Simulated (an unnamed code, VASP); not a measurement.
# Ga2Se3 (alpha-Ga2Se3 ferroelectric layer bilayer, AB): VASP beside the unnamed code, part 2 of 2

One calculation is typed for both programs; each brings its own data sets. How far apart do they land? Of the first pair: The structure shown is the start of the unnamed-code relaxation below; VASP solves that cell, so the two are compared at the walk's first step.

VASP 6.6.1 and the unnamed code.

So far: Set-up; the unnamed code: relaxation, PBE with D3(BJ); VASP: single point, PBE with D3(BJ), start cell, pair 1.

## 4. Side by side

Known differences besides the potentials themselves: the unnamed code cuts the interaction across the vacuum, VASP repeats the sheet with a dipole correction (LDIPOL); the data sets hold 148 valence electrons in the unnamed code (on its default PAW (the set named soft_2) files) and 88 in VASP; the cutoff is 420 eV in the unnamed code and 400 eV in VASP. Total energies have different zeros and are not compared.

Forces (eV/Å; atoms numbered as in POSCAR):

| atom | unnamed code x, y, z | VASP x, y, z |
| --- | --- | --- |
| Se1 | 0.000, 0.000, 0.784 | 0.000, 0.000, 0.764 |
| Se2 | 0.000, 0.000, -0.184 | 0.000, 0.000, -0.175 |
| Se3 | 0.000, 0.000, -0.224 | 0.000, 0.000, -0.205 |
| Se4 | 0.000, 0.000, 0.809 | 0.000, 0.000, 0.789 |
| Se5 | 0.000, 0.000, -0.209 | 0.000, 0.000, -0.201 |
| Se6 | 0.000, 0.000, -0.212 | 0.000, 0.000, -0.194 |
| Ga7 | 0.000, 0.000, -0.079 | 0.000, 0.000, -0.079 |
| Ga8 | 0.000, 0.000, -0.294 | 0.000, 0.000, -0.303 |
| Ga9 | 0.000, 0.000, -0.111 | 0.000, 0.000, -0.109 |
| Ga10 | 0.000, 0.000, -0.280 | 0.000, 0.000, -0.288 |

The forces differ by 7.7 meV/Å r.m.s., which is 3.4 % of the r.m.s. force of 0.227 eV/Å (both taken over all components). Where the cell holds vacuum, a pressure given here is an average over it and none of the material.

## 5. The unnamed code: relaxation, PBE with D3(BJ)

This run makes the geometry at which the two programs are then compared.

The structure compared here is the end of the unnamed-code relaxation.

This is the run of step 2 again, met here at its other cell.

## 6. VASP: single point, PBE with D3(BJ), relaxed cell, pair 2

The same cell, functional, mesh and smearing now go to VASP, with its own data sets.

The input, INCAR:

```
SYSTEM = Ga2Se3
PREC = Accurate
ENCUT = 400
EDIFF = 1E-06
NELM = 120
ISMEAR = -1
SIGMA = 0.05
LREAL = .FALSE.
ALGO = Normal
GGA = PE
IVDW = 12
NBANDS = 54
LORBIT = 11
LWAVE = .FALSE.
LCHARG = .FALSE.
ISIF = 2
LDIPOL = .TRUE.
IDIPOL = 3
DIPOL = 0.5 0.5 0.501
LVHAR = .TRUE.
LASPH = .TRUE.
GGA_COMPAT = .FALSE.
EFERMI = MIDGAP
NELMDL = -8
KPAR = 2
```

The input, POSCAR:

```
Ga2Se3
1.0
    3.7908336998      0.0000000000      0.0000000000
   -1.8954168499      3.2829582855      0.0000000000
    0.0000000000      0.0000000000     63.4402968873
Se Ga
6 4
Direct
    0.0000000000      0.0000000000      0.3758909871
    0.3333333333      0.6666666667      0.4310064680
    0.0000000000      0.0000000000      0.4757620036
    0.6666666667      0.3333333333      0.5251325204
    0.0000000000      0.0000000000      0.5801717838
    0.6666666667      0.3333333333      0.6250297183
    0.3333333333      0.6666666667      0.3940601115
    0.6666666667      0.3333333333      0.4559852753
    0.0000000000      0.0000000000      0.5432150056
    0.3333333333      0.6666666667      0.6052201537
```

The input, KPOINTS:

```
Automatic mesh
0
Gamma
12 12 1
0 0 0
```

Potentials, in the order of the species: Se and Ga_d (PBE family, release 64).

Launch:

```sh
mpirun -np 2 vasp_std
```

Numbers of over 12 decimals in the logs are rounded to 6 here.

The program printed:

```text
[banner, memory and clock lines left out]
running    2 mpi-ranks, on    1 nodes
[...]
LDA part: xc-table for (Slater+PW92), standard interpolation
 [... a notice as in an earlier step ...]

 POSCAR, INCAR and KPOINTS ok, starting setup
[...]
entering main loop
       N       E                     dE             d eps       ncg     rms          rms(c)
DAV:   1     0.635702153031E+03    0.63570E+03   -0.32405E+04  2516   0.118E+03
DAV:   2     0.520011727059E+02   -0.58370E+03   -0.57076E+03  2762   0.289E+02
DAV:   3    -0.334942349760E+02   -0.85495E+02   -0.84205E+02  2688   0.114E+02
DAV:   4    -0.385884087300E+02   -0.50942E+01   -0.50717E+01  2802   0.319E+01
[...]
DAV:  27    -0.376074168971E+02   -0.29994E-05   -0.52505E-08  1434   0.122E-03    0.227E-04
DAV:  28    -0.376074183408E+02   -0.14436E-05   -0.28554E-08  1454   0.664E-04    0.125E-04
DAV:  29    -0.376074192981E+02   -0.95737E-06   -0.16181E-08  1404   0.577E-04
   1 F= -.40480940E+02 E0= -.40478945E+02  d E =-.399082E-02
```

From OUTCAR (step 6):

```text
 Edisp (eV)   -2.87352

  Total      -0.05561    -0.05561    -0.01567     0.00000     0.00000     0.00000
  in kB      -0.11286    -0.11286    -0.03179     0.00000     0.00000     0.00000
  external pressure =       -0.09 kB  Pullay stress =        0.00 kB

 POSITION                                       TOTAL-FORCE (eV/Angst)
 -----------------------------------------------------------------------------------
      0.00000      0.00000     23.84664        -0.000000     -0.000000     -0.023457
     -0.00000      2.18864     27.34318        -0.000000     -0.000000      0.006041
      0.00000      0.00000     30.18248        -0.000000     -0.000000      0.019400
      1.89542      1.09432     33.31456         0.000000     -0.000000     -0.024144
      0.00000      0.00000     36.80627        -0.000000     -0.000000      0.006120
      1.89542      1.09432     39.65207        -0.000000     -0.000000      0.019437
     -0.00000      2.18864     24.99929         0.000000     -0.000000      0.003067
      1.89542      1.09432     28.92784        -0.000000     -0.000000     -0.006781
      0.00000      0.00000     34.46172        -0.000000      0.000000      0.005023
     -0.00000      2.18864     38.39535         0.000000      0.000000     -0.004708
 -----------------------------------------------------------------------------------
    total drift:                                0.000002     -0.000001      0.002156

  FREE ENERGIE OF THE ION-ELECTRON SYSTEM (eV)
  ---------------------------------------------------
  free  energy   TOTEN  =       -40.4809400761 eV

  energy  without entropy=      -40.4769492580  energy(sigma->0) =      -40.47894467

[... 1 part as in an earlier step ...]

[... 2 further parts left out ...]
[key lines of the parts left out:]
E-fermi :  -2.2626
```

## 7. Differences

What differs besides the data sets and the points named for the pairs above, as far as they apply: the data sets hold 148 valence electrons in the unnamed code (on its default PAW (the set named soft_2) files) and 88 in VASP. Total energies have different zeros and are not compared.

Compared:

| quantity | unnamed code | VASP | difference |
| --- | --- | --- | --- |
| gap on the k mesh (eV) | 0.166 | 0.160 | +0.006 |

The largest component of a force difference here is 24 meV/Å. A gap on the mesh is an upper bound, since the band edges may lie between its points. Where the cell holds vacuum, a pressure given here is an average over it and none of the material.

## 8. What came out

- r.m.s. force difference (single point, PBE with D3(BJ), start cell, pair 1): 3.4 % of the r.m.s. force
- difference in gap on the k mesh (single point, PBE with D3(BJ), relaxed cell, pair 2): 0.0063 eV
- r.m.s. force difference (single point, PBE with D3(BJ), relaxed cell, pair 2): 8.3 meV/Å

In words: The r.m.s. force difference is 3.4 % of the r.m.s. force (single point, PBE with D3(BJ), start cell, pair 1), beyond the 3 % picked in this series as the mark of a large difference. The data sets hold unlike numbers of valence electrons (148 in the unnamed code and 88 in VASP), so part of the differences may come from the potentials. How closely two codes agree says nothing of how well the functional describes the real material.

[Lines on the potential files, build, host, timing and source positions are cut from VASP's logs without a mark.]

[Logs are printed without paths, hosts, clocks, repeated set-up lines and the standing remarks that a program may print on its own settings, such as how far it seeks lower states.]

[Hosts, paths, dates, database ids (printed as entryN), source tags and the programs' standing remarks are cut or masked in the printed files.]

[VASP runs that did not converge can be left out without a line of their own.]
